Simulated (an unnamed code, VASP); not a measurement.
# Ta (Ta(100)-(2x1) missing row): VASP beside the unnamed code

One calculation is typed for both programs; each brings its own data sets. How far apart do they land? Of the first pair: The structure shown is the start of the unnamed-code relaxation below; VASP solves that cell, so the two are compared at the walk's first step.

Main program and level: unnamed code; plane waves, with VASP 6.6.1 beside it; PBE.

**1. Starting point**

The cell holds 9 atoms: 9 Ta. Its edges and angles: a = 6.620 Å, b = 3.310 Å, c = 23.620 Å, α = 90.0°, β = 90.0°, γ = 90.0°. Vacuum lies along c.

**2. The unnamed code: relaxation, PBE**

The unnamed code runs on its default PAW (the set named soft_2) files.

The two programs are compared at the cell with which this relaxation starts, whose forces are those of its first step.

The input, input.yaml:

```yaml
crystal:
  lattice:
    - [6.62, 0.0, 0.0]
    - [0.0, 3.31, 0.0]
    - [0.0, 0.0, 23.62]
  atoms:
    - { symbol: Ta, position: [0.0, 0.0, 0.3598645216] }
    - { symbol: Ta, position: [0.5, 0.0, 0.3598645216] }
    - { symbol: Ta, position: [0.25, 0.5, 0.4299322608] }
    - { symbol: Ta, position: [0.75, 0.5, 0.4299322608] }
    - { symbol: Ta, position: [0.0, 0.0, 0.5] }
    - { symbol: Ta, position: [0.5, 0.0, 0.5] }
    - { symbol: Ta, position: [0.25, 0.5, 0.5700677392] }
    - { symbol: Ta, position: [0.75, 0.5, 0.5700677392] }
    - { symbol: Ta, position: [0.0, 0.0, 0.6401354784] }
kpoints:
  mp_grid: { grid: [4, 8, 1] }
hamiltonian:
  xc: pbe
scf:
  occupations: { method: fermi_dirac, width: 0.1 }
  convergence: { dr2_threshold: 1.0e-08 }
efield:
  axis: 3
  dipole_correction: true
  ramp_position: 0.97
  ramp_width: 0.06
relax:
  f_tol: 0.015
  max_steps: 90
  constraints: [{ sites: [0, 1, 2, 3] }]
output:
  write_potential: true
  write_density: true
  volumetric_format: npy
```

Started as:

```
> dft run input.yaml --threads 4 --pin off --max-ram 6144MiB --backend cpu --events-out ev --progress --plain --runs-dir out
```

Numbers of over 12 decimals in the logs are rounded to 6 here.

Log:

```text
Engine: dft, x86_64-unknown-linux-gnu
Pseudopotentials: kind: paw
Pseudopotential: Ta, paw, valence charge 13, recommended cutoff 420 eV (normal), Ta.paw
Functional definition: PBE
  parameter kappa = 0.804
  parameter beta = 0.066725
  exchange = pbe_x(kappa = kappa, mu = beta*pi^2/3)
  correlation = pbe_c(beta = beta)
Crystal: 9 atoms, lattice volume = 517.566 Å³
Basis set: ecut = 420 eV, 10171 PW (Γ), exchange–correlation on 90×48×320 points (8 copies of the dense FFT grid, shifted against one another)
Bands: 71, of which v1, the nominal top of the filled ones, is band 59 counted from 1 (58 counted from 0)
Symmetry: 4 space group operations
Space group: Pmm2 (ITA 25), of the structure as read, at distance tolerance 8.0e-5 Å
k-points: 15 of 32
Non-local potential: Ta, projectors of the file, l = 0: 3, l = 1: 2, l = 2: 2, l = 3: 1
PAW form: soft (Blöchl's): semilocal exchange-correlation on the pseudo side does not see the compensation charge
PAW one-centre angular grid: Ta, 590 points (default); XC on 64 Gauss nodes
Initial density: superposition of atomic densities (neutral atoms: chi_scale 0, normalization atom), corrected by the library's trained network
Initial wavefunctions: pseudopotential atomic-orbital guess
Functional: x = pbe(κ = 0.804, μ = 0.219515), c = pbe(β = 0.066725)
SCF iter   1: F=—  HF=-89382.546117 eV  |F-HF|=—  |Δ(HF+E_count)|=         —  Δρ=6.90e-3  dr2=3.06e0  ethr=1.77e-3  p=0.013 e·Å  D=4.48e-3 V/Å  ΔV_dip=-0.11 eV  dr2_dipole=5.09e-1  V_vac-E_F(+/−)=3.99/4.09 eV  ⟨swp⟩=11.1  Hψ=5201  notcnv=0
efield: sawtooth ramp at fractional position 0.9700 (set: `efield.ramp_position`, or a place that a band, a saddle search or an elastic batch's reference lends), width 0.0600; the density the first Hamiltonian is built on has a dipole p = 0.013 e·Å; the dipole correction subtracts the counter field D = 4.48e-3 V/Å, which shifts the + side's vacuum level by -0.11 eV against the − side's; the planar-averaged density in the ramp window peaks in size at 4.1e-5 e/Å³
preconditioner: auto → LDOS  [metal: Δε(μ)=0.049 eV  Ē_g=3.328 eV  σ=0.100 eV  W_gap=0.12  n_scr=78 (ndim 8)  ℏωp=10.9 eV  f_vac=0.571  D(μ)=9.65/eV (n_scr^D=34)  β→1.0]
SCF iter   2: F=—  HF=-89382.449931 eV  |F-HF|=—  |Δ(HF+E_count)|=   9.62e-2  Δρ=3.70e-3  dr2=6.21e-1  ethr=1.77e-3  p=0.033 e·Å  D=1.17e-2 V/Å  ΔV_dip=-0.28 eV  dr2_dipole=8.39e-2  V_vac-E_F(+/−)=3.64/3.91 eV  ⟨swp⟩=3.3  Hψ=1581  notcnv=0
SCF iter   3: F=—  HF=-89382.422697 eV  |F-HF|=—  |Δ(HF+E_count)|=   2.72e-2  Δρ=7.49e-4  dr2=1.65e-2  ethr=5.31e-4  p=0.037 e·Å  D=1.31e-2 V/Å  ΔV_dip=-0.31 eV  dr2_dipole=1.62e-3  V_vac-E_F(+/−)=3.65/3.96 eV  ⟨swp⟩=1.9  Hψ=1287  notcnv=0
SCF iter   4: F=—  HF=-89382.422601 eV  |F-HF|=—  |Δ(HF+E_count)|=   9.60e-5  Δρ=2.12e-4  dr2=4.30e-4  ethr=1.41e-5  p=0.042 e·Å  D=1.47e-2 V/Å  ΔV_dip=-0.35 eV  dr2_dipole=3.16e-5  V_vac-E_F(+/−)=3.61/3.96 eV  ⟨swp⟩=2.3  Hψ=1452  notcnv=0
SCF iter   5: F=—  HF=-89382.422733 eV  |F-HF|=—  |Δ(HF+E_count)|=   1.33e-4  Δρ=8.17e-5  dr2=1.04e-4  ethr=3.67e-7  p=0.045 e·Å  D=1.57e-2 V/Å  ΔV_dip=-0.37 eV  dr2_dipole=2.27e-5  V_vac-E_F(+/−)=3.60/3.97 eV  ⟨swp⟩=3.3  Hψ=2196  notcnv=0
SCF iter   6: F=—  HF=-89382.422740 eV  |F-HF|=—  |Δ(HF+E_count)|=   6.81e-6  Δρ=2.61e-5  dr2=9.26e-6  ethr=8.88e-8  p=0.046 e·Å  D=1.61e-2 V/Å  ΔV_dip=-0.38 eV  dr2_dipole=2.23e-6  V_vac-E_F(+/−)=3.59/3.97 eV  ⟨swp⟩=2.0  Hψ=1536  notcnv=0
SCF iter   7: F=—  HF=-89382.422743 eV  |F-HF|=—  |Δ(HF+E_count)|=   3.38e-6  Δρ=7.25e-6  dr2=7.39e-7  ethr=7.92e-9  p=0.047 e·Å  D=1.63e-2 V/Å  ΔV_dip=-0.39 eV  dr2_dipole=2.95e-7  V_vac-E_F(+/−)=3.59/3.97 eV  ⟨swp⟩=2.2  Hψ=1625  notcnv=0
SCF iter   8: F=—  HF=-89382.422744 eV  |F-HF|=—  |Δ(HF+E_count)|=   4.01e-7  Δρ=2.57e-6  dr2=6.38e-8  ethr=6.32e-10  p=0.047 e·Å  D=1.64e-2 V/Å  ΔV_dip=-0.39 eV  dr2_dipole=5.27e-10  V_vac-E_F(+/−)=3.59/3.98 eV  ⟨swp⟩=2.6  Hψ=1757  notcnv=0
SCF iter   9: F=—  HF=-89382.422744 eV  |F-HF|=—  |Δ(HF+E_count)|=   9.77e-8  Δρ=9.10e-7  dr2=1.52e-8  ethr=8.55e-12  p=0.047 e·Å  D=1.64e-2 V/Å  ΔV_dip=-0.39 eV  dr2_dipole=1.78e-9  V_vac-E_F(+/−)=3.59/3.98 eV  ⟨swp⟩=11.8  Hψ=8125  notcnv=0
SCF iter  10: F=-89382.422744 eV  HF=-89382.422744 eV  |F-HF|=4.37e-10  |Δ(HF+E_count)|=   1.33e-8  Δρ=2.34e-7  dr2=7.26e-10  ethr=8.55e-12  p=0.047 e·Å  D=1.64e-2 V/Å  ΔV_dip=-0.39 eV  dr2_dipole=4.59e-11  V_vac-E_F(+/−)=3.59/3.98 eV  ⟨swp⟩=10.3  Hψ=7011  notcnv=0
SCF 1 converged in 10 iterations: F = -89382.422744 eV  dr2 = 7.26e-10
  greatest PAW one-centre occupation: 0.999 electrons in one spin orbital (limit 2), on the Ta atom at site 5 (counted from 0), in its partial waves of l = 0
relax step   1: F+E_penalty+E_count = -89382.42274395 eV  Δ(F+E_penalty+E_count) = +0.000e0 eV  max|allowed force component| = 2.060e0 eV/Å  Δτ_max = 0.0000 Å  (10 SCF iters, accepted)
Initial density: handed on by an earlier stage of this run
[...]
SCF iter   4: F=—  HF=-89382.733791 eV  |F-HF|=—  |Δ(HF+E_count)|=   2.20e-5  Δρ=3.22e-5  dr2=2.15e-5  ethr=1.22e-7  p=0.044 e·Å  D=1.54e-2 V/Å  ΔV_dip=-0.36 eV  dr2_dipole=8.96e-10  V_vac-E_F(+/−)=3.61/3.97 eV  ⟨swp⟩=2.0  Hψ=1431  notcnv=0
SCF iter   5: F=—  HF=-89382.733798 eV  |F-HF|=—  |Δ(HF+E_count)|=   7.37e-6  Δρ=6.97e-6  dr2=1.09e-6  ethr=1.84e-8  p=0.044 e·Å  D=1.53e-2 V/Å  ΔV_dip=-0.36 eV  dr2_dipole=3.29e-9  V_vac-E_F(+/−)=3.61/3.97 eV  ⟨swp⟩=2.1  Hψ=1632  notcnv=0
SCF iter   6: F=—  HF=-89382.733794 eV  |F-HF|=—  |Δ(HF+E_count)|=   4.75e-6  Δρ=1.75e-6  dr2=5.64e-8  ethr=9.28e-10  p=0.044 e·Å  D=1.53e-2 V/Å  ΔV_dip=-0.36 eV  dr2_dipole=4.12e-9  V_vac-E_F(+/−)=3.61/3.97 eV  ⟨swp⟩=2.4  Hψ=1759  notcnv=0
SCF iter   7: F=-89382.733794 eV  HF=-89382.733794 eV  |F-HF|=2.43e-9  |Δ(HF+E_count)|=   2.36e-8  Δρ=6.32e-7  dr2=5.47e-9  ethr=8.55e-12  p=0.044 e·Å  D=1.53e-2 V/Å  ΔV_dip=-0.36 eV  dr2_dipole=4.88e-12  V_vac-E_F(+/−)=3.61/3.97 eV  ⟨swp⟩=11.3  Hψ=8181  notcnv=0
SCF 5 converged in 7 iterations: F = -89382.733794 eV  dr2 = 5.47e-9
relax step   5: F+E_penalty+E_count = -89382.73379358 eV  Δ(F+E_penalty+E_count) = -3.144e-4 eV  max|allowed force component| = 1.285e-2 eV/Å  Δτ_max = 0.0047 Å  (7 SCF iters, accepted)
NSCF: frozen V_eff on 15 k-points
the band table was solved once a step of the walk had ended and its energy, with any forces and stress, was formed, with the checks that follow a solve (5231 applications of the Hamiltonian). They found nothing against the state; the energy, forces and stress were not computed again (output.eigenvalues in the input reference)
WARN: The output density's exchange-correlation potential varies sharply where the density is thin. Do not read a vacuum level from v_tot or v_xc, or from such a field of the output density. On a cell that repeats whose density bears no net charge and no dipole along the vacuum's axis use v_es (v_loc + v_h of the components); under efield.dipole_correction with no amplitude use v_es + v_field, which holds any externa [...]
SCF converged after 7 iterations
Free energy (F): -89382.733794 eV
Harris-Foulkes:  -89382.733794 eV  (|F-HF|=2.43e-9)
Internal energy: -89382.400686 eV  (E = F + TS)
E sigma→0 (E₀):  -89382.567240 eV
Entropy (-TS):   -0.333108 eV (-37.012 meV/atom)
Fermi energy:    3.460890 eV
Dipole field:    D = 0.015301 V/Å  (p = 0.043766 e·Å, saw-weighted, corrected)
Work function:   Φ+ = 3.6077 eV   Φ− = 3.9691 eV
Levels:          The Fermi level and band energies are counted from a zero that moves with the ramp; work functions are not
--- Per-component energies (eV) ---
  E_band       = -2746.327397
  E_kinetic    = 3273.201783
  E_local      = -109436.483180  (includes V_loc(G=0)·N_el)
  E_nonlocal   = 133.639201
  E_hartree    = 53057.760463
  E_xc         = -1953.885150
  E_vxc        = -1819.984551  (∫ρ·V_xc dr)
  E_paw        = -75567.346548  (= ΣΔE_a)
  E_vpaw       = -1012.938721  (= ΣTr[D̂ρ^β])
  E_aug_tail   = 0.001309  (compensation charges beyond the density's cutoff)
  E_efield     = 0.000335  (sawtooth field / dipole correction)
  E_vefield    = 0.714033  (∫n·V_field dr)
  E_ewald      = 41110.711102
  E_smearing   = -0.333108  (= −TS)
  E_closure    = -0.000000  (closes the sum)
  Σ components = -89382.733794   (vs F -89382.733794, Δ=0.00e0)
--- Forces (eV/Å), atoms counted from 1 ---
  atom   1  Ta     0.00000000     0.00000000     1.34631205
  atom   2  Ta     0.00000000     0.00000000     1.20133832
  atom   3  Ta     0.02297834     0.00000000    -1.27352393
  atom   4  Ta    -0.02297834     0.00000000    -1.27352393
  atom   5  Ta     0.00000000     0.00000000    -0.00541333
  atom   6  Ta     0.00000000     0.00000000     0.00754034
  atom   7  Ta    -0.00865008     0.00000000     0.00505395
  atom   8  Ta     0.00865008     0.00000000     0.00505395
  atom   9  Ta     0.00000000     0.00000000    -0.01285012
  max |Σ_I F_I| component: 1.27e-5 eV/Å
--- Band table (eV; the first three rows and the last of 15) ---
  k-point 0: bands = [... 55 lower, 3.3809, 3.3839, 3.7199, 3.8976, 3.9040, 4.1821, 4.1881, 4.2012, ... 8 higher]
  k-point 1: bands = [... 55 lower, 3.4427, 3.5112, 3.6227, 3.7722, 3.7855, 4.0122, 4.1109, 4.2305, ... 8 higher]
  k-point 2: bands = [... 55 lower, 2.8967, 2.9782, 3.1558, 3.5396, 3.7480, 3.7823, 3.9804, 4.2592, ... 8 higher]
  k-point 14: bands = [... 55 lower, 2.8928, 2.9333, 3.1242, 3.2143, 3.3132, 3.8136, 3.8415, 4.0166, ... 8 higher]
--- Relaxed structure (5 steps of the walk, 4 accepted, 0 SCFs on fresh bases) ---
  F+E_penalty+E_count = -89382.73379358 eV   max|allowed force component| = 1.285e-2 eV/Å
  atoms:
    - { symbol: Ta, position: [0.0, 0.0, 0.3598645216] }
    - { symbol: Ta, position: [0.5, 0.0, 0.3598645216] }
    - { symbol: Ta, position: [0.25, 0.5, 0.4299322608] }
    - { symbol: Ta, position: [0.750000, 0.5, 0.4299322608] }
    - { symbol: Ta, position: [0.0, 0.0, 0.498655] }
    - { symbol: Ta, position: [0.5, 0.0, 0.500102] }
    - { symbol: Ta, position: [0.243960, 0.5, 0.570184] }
    - { symbol: Ta, position: [0.756040, 0.5, 0.570184] }
    - { symbol: Ta, position: [0.0, 0.0, 0.629453] }
```

Elapsed: 18 s, on 4 threads of AMD EPYC 9R45 (Zen 5), shared host; peak memory 1.3 GiB.

The column dr2 measures how far the density is from self-consistency, as an energy; F and HF (Harris–Foulkes) agree once it is small.

(Part 1 of 3 ends here.)

[Lines on the potential files, build, host, timing and source positions are cut from VASP's logs without a mark.]

[Logs are printed without paths, hosts, clocks, repeated set-up lines and the standing remarks that a program may print on its own settings, such as how far it seeks lower states.]

[Hosts, paths, dates, database ids (printed as entryN), source tags and the programs' standing remarks are cut or masked in the printed files.]

[VASP runs that did not converge can be left out without a line of their own.]
